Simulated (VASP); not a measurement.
All values below come from PW91 GGA, VASP's PBE PAW potentials (set 64) (plane waves; VASP).

The input files of a VASP run:

**KPOINTS**
```
k-points along high-symmetry lines
15
Line-mode
Reciprocal
  0.000000   0.000000   0.000000 ! GAMMA
  0.000000   0.500000   0.000000 ! X

  0.000000   0.500000   0.000000 ! X
  0.500000   0.500000   0.000000 ! M

  0.500000   0.500000   0.000000 ! M
  0.000000   0.000000   0.000000 ! GAMMA

  0.000000   0.000000   0.000000 ! GAMMA
  0.500000   0.500000   0.500000 ! R

  0.500000   0.500000   0.500000 ! R
  0.000000   0.500000   0.000000 ! X

  0.500000   0.500000   0.500000 ! R
  0.500000   0.500000   0.000000 ! M
```

POSCAR:
```
Pt3Ti
1
    3.9566654825     0.0000000000     0.0000000000
    0.0000000000     3.9566654825     0.0000000000
    0.0000000000     0.0000000000     3.9566654825
Ti Pt
1 3
Direct
  0.0000000000   0.0000000000   0.0000000000
  0.0000000000   0.5000000000   0.5000000000
  0.5000000000   0.0000000000   0.5000000000
  0.5000000000   0.5000000000   0.0000000000
```

**INCAR**
```
! general
SYSTEM  = Pt3Ti
PREC    = Accurate
ENCUT   = 520   ! plane-wave cut-off (eV)
LREAL   = F   ! projection in real space or not
LASPH   = T   ! aspherical one-centre terms
ICHARG  = 11

! electronic loop
EDIFF   = 1E-7   ! SCF stop (eV)
NELM    = 100   ! most electronic steps
ALGO    = Normal   ! blocked Davidson
LMAXMIX = 6   ! l cut-off of mixed one-centre charges

! smearing
ISMEAR  = 0   ! Gaussian
SIGMA   = 0.05

! functional
GGA     = 91   ! PW91

! output
LWAVE   = F
LCHARG  = F
LORBIT  = 11   ! lm-projected
```

POTCAR, in this order: Ti_sv Pt (PBE.64 set). Program: vasp_std. Read from the step before: CHGCAR.

Output

File OUTCAR:
```
 ion  position               nearest neighbor table
   1  0.000  0.000  0.000-   2 2.80   3 2.80   4 2.80   2 2.80   3 2.80   2 2.80   4 2.80   2 2.80
                             3 2.80   4 2.80   3 2.80   4 2.80
   2  0.000  0.500  0.500-   1 2.80   3 2.80   4 2.80   1 2.80   4 2.80   1 2.80   3 2.80   1 2.80
                             3 2.80   4 2.80   4 2.80   3 2.80
   3  0.500  0.000  0.500-   1 2.80   2 2.80   4 2.80   1 2.80   4 2.80   2 2.80   4 2.80   4 2.80
                             1 2.80   2 2.80   1 2.80   2 2.80
   4  0.500  0.500  0.000-   1 2.80   2 2.80   3 2.80   2 2.80   3 2.80   1 2.80   3 2.80   3 2.80
                             1 2.80   2 2.80   2 2.80   1 2.80
  LATTYP: Found a simple cubic cell.
 ALAT       =     3.9566654825
 Subroutine PRICEL returns:
 Original cell was already a primitive cell.
 Subroutine GETGRP returns: Found 48 space group operations
The static configuration has the point symmetry O_h .
The dynamic configuration has the point symmetry O_h .
 Subroutine INISYM returns: Found 48 space group operations
   k-points           NKPTS =     90   k-points in BZ     NKDIM =     90   number of bands    NBANDS=     25
   number of dos      NEDOS =    301   number of ions     NIONS =      4
   total plane-waves  NPLWV =  27000
   dimension x,y,z NGX =    30 NGY =   30 NGZ =   30
   dimension x,y,z NGXF=    60 NGYF=   60 NGZF=   60
   ions per type =               1   3
   PREC   = accura    normal or accurate (medium, high low for compatibility)
   ISTART =      0    job   : 0-new  1-cont  2-samecut
   ICHARG =     11    charge: 1-file 2-atom 10-const
   ISPIN  =      1    spin polarized calculation?
   LNONCOLLINEAR =      F non collinear calculations
   LSORBIT =      F    spin-orbit coupling
   INIWAV =      1    electr: 0-lowe 1-rand  2-diag
   ENCUT  =  520.0 eV  38.22 Ry    6.18 a.u.   7.36  7.36  7.36*2*pi/ulx,y,z
   NELM   =    100;   NELMIN=  2; NELMDL= -5     # of ELM steps
   EDIFF  = 0.1E-06   stopping-criterion for ELM
   LREAL  =      F    real-space projection
   NLSPLINE    = F    spline interpolate recip. space projectors
   LMAXMIX     =    6 max onsite mixed and CHGCAR
   VOSKOWN=      0    Vosko Wilk Nusair interpolation
   EDIFFG = 0.1E-05   stopping-criterion for IOM
   NSW    =      0    number of steps for IOM
   NBLOCK =      1;   KBLOCK =      1    inner block; outer block
   IBRION =     -1    ionic relax: 0-MD 1-quasi-New 2-CG
   NFREE  =      0    steps in history (QN), initial steepest desc. (CG)
   ISIF   =      2    stress and relaxation
   ISYM   =      2    0-nonsym 1-usesym 2-fastsym
   TEIN   =    0.0    initial temperature
   TEBEG  =    0.0;   TEEND  =   0.0 temperature during run
   SMASS  =  -3.00    Nose mass-parameter (am)
   PSTRESS=    0.0 pullay stress
   NELECT =      42.0000    total number of electrons
   EFERMI =   0.00;   METHOD = LEGACY
   ISMEAR =     0;   SIGMA  =   0.05  broadening in eV -4-tet -1-fermi 0-gaus
   IALGO  =     38    algorithm
   LDIAG  =      T    sub-space diagonalisation (order eigenvalues)
   IMIX   =      4    mixing-type and parameters
     AMIX     =   0.40;   BMIX     =  1.00
     AMIX_MAG =   1.60;   BMIX_MAG =  1.00
     AMIN     =   0.10
   GGA     = 91    functional components
   VOSKOWN =     0    Vosko Wilk Nusair interpolation
   LHFCALC =     F    Hartree Fock is set to
   LHFONE  =     F    Hartree Fock one center treatment
   AEXX    =    0.0000 exact exchange contribution
   IVDW    =     0    specifies the selected vdW correction
   LEPSILON=     F    determine dielectric tensor
   LRPA    =     F    only Hartree local field effects (RPA)
  energy-cutoff  :      520.00
  volume of cell :       61.94
      direct lattice vectors                 reciprocal lattice vectors
     3.956665483  0.000000000  0.000000000     0.252738071  0.000000000  0.000000000
     0.000000000  3.956665483  0.000000000     0.000000000  0.252738071  0.000000000
     0.000000000  0.000000000  3.956665483     0.000000000  0.000000000  0.252738071
 k-point     1 :   0.0000 0.0000 0.0000  plane waves:    1743
 k-point     2 :   0.0000 0.0357 0.0000  plane waves:    1703
 k-point     3 :   0.0000 0.0714 0.0000  plane waves:    1695
 k-point     4 :   0.0000 0.1071 0.0000  plane waves:    1683
...
```

File OSZICAR:
```
       N       E                     dE             d eps       ncg     rms          rms(c)
DAV:   1     0.375174727589E+03    0.37517E+03   -0.21728E+04  4500   0.182E+03
DAV:   2     0.477597169978E+01   -0.37040E+03   -0.36302E+03  4953   0.448E+02
DAV:   3    -0.260567937619E+02   -0.30833E+02   -0.29487E+02  7146   0.107E+02
DAV:   4    -0.271868942635E+02   -0.11301E+01   -0.10897E+01  5285   0.200E+01
DAV:   5    -0.272362654858E+02   -0.49371E-01   -0.49082E-01  6695   0.396E+00
DAV:   6    -0.272372500865E+02   -0.98460E-03   -0.98378E-03  5644   0.483E-01
DAV:   7    -0.272372752873E+02   -0.25201E-04   -0.25174E-04  6719   0.671E-02
DAV:   8    -0.272372759016E+02   -0.61425E-06   -0.61390E-06  5536   0.779E-03
DAV:   9    -0.272372759190E+02   -0.17479E-07   -0.17639E-07  4167   0.114E-03
   1 F= -.27237276E+02 E0= -.27232234E+02  d E =-.100833E-01
```

### OUTCAR
```
 val. band max:       11.0740823110   @ k =   0.1071   0.5000   0.0000

 cond. band min:      11.0857384784   @ k =   0.0000   0.0000   0.0000



 k-point     1 :       0.0000    0.0000    0.0000
  band No.  band energies     occupation
      1     -47.0187      2.00000
      2     -23.3408      2.00000
      3     -23.3408      2.00000
      4     -23.3408      2.00000
      5       1.3233      2.00000
      6       4.1104      2.00000
      7       4.4388      2.00000
      8       4.4388      2.00000
      9       4.7336      2.00000
     10       4.7336      2.00000
     11       4.7336      2.00000
     12       7.6509      2.00000
     13       7.6509      2.00000
     14       7.6509      2.00000
     15       9.4671      2.00000
     16       9.4671      2.00000
     17      10.5413      2.00000
     18      11.0857      0.78311
     19      11.0857      0.78311
     20      11.0857      0.78310
     21      12.3513      0.00000
     22      12.3513      0.00000
     23      12.7213      0.00000
     24      12.7213      0.00000
     25      12.7218      0.00000

 k-point     2 :       0.0000    0.0357    0.0000
  band No.  band energies     occupation
      1     -47.0186      2.00000
      2     -23.3411      2.00000
      3     -23.3408      2.00000
      4     -23.3408      2.00000
      5       1.3396      2.00000
      6       4.1207      2.00000
      7       4.4446      2.00000
      8       4.4524      2.00000
      9       4.7396      2.00000
     10       4.7435      2.00000
     11       4.7435      2.00000
     12       7.6411      2.00000
     13       7.6559      2.00000
     14       7.6559      2.00000
     15       9.4534      2.00000
     16       9.4693      2.00000
     17      10.5270      2.00000
     18      11.0042      1.95774
     19      11.0042      1.95774
     20      11.0858      0.78150
     21      12.3031      0.00000
     22      12.3436      0.00000
     23      12.5866      0.00000
     24      12.5866      0.00000
...
```

Pt3Ti is a metal here, with partly filled bands at the Fermi level, so the printed valence band maximum and conduction band minimum don't mark a gap. The density is held fixed in this step and the k-points lie only along lines, so its total energy and stress have no physical meaning, and the Fermi level and occupations are only rough. Unless said otherwise, spin-orbit coupling is left out, though it shifts the bands of the heavy elements here.

The compound is Pt3Ti in the L1_2 structure. It was relaxed first.
